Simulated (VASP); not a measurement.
Energy against volume of MnSb (NiAs type). Computed with revTPSS meta-GGA, VASP's PBE PAW potentials (set 64) (plane waves; VASP 6.6.1). Run with 520 eV cut-off, 9×9×6 Γ-centred mesh, first-order Methfessel-Paxton smearing of 0.10 eV, potentials Mn_pv Sb.

Shape and ions are relaxed at each volume.

| V (Å³/atom) | E (eV/atom) |
|---|---|
| 18.859 | 3.66367 |
| 19.442 | 3.65944 |
| 20.026 | 3.66257 |
| 20.609 | 3.67188 |

Task: Fit these four points and predict the energy of the run at 18.276 Å³/atom.

Result: A cubic in V^(−2/3), the third-order Birch-Murnaghan form, passes through the four points with V0 = 19.47 Å³/atom and B0 = 67 GPa, and gives 3.6766 eV/atom there. The run gave 3.6771 eV/atom, +0.5 meV/atom from the fit; all five points give B0 = 68 GPa.

The compound is MnSb in the NiAs type structure. It was relaxed first, which changed the volume by -9 %.
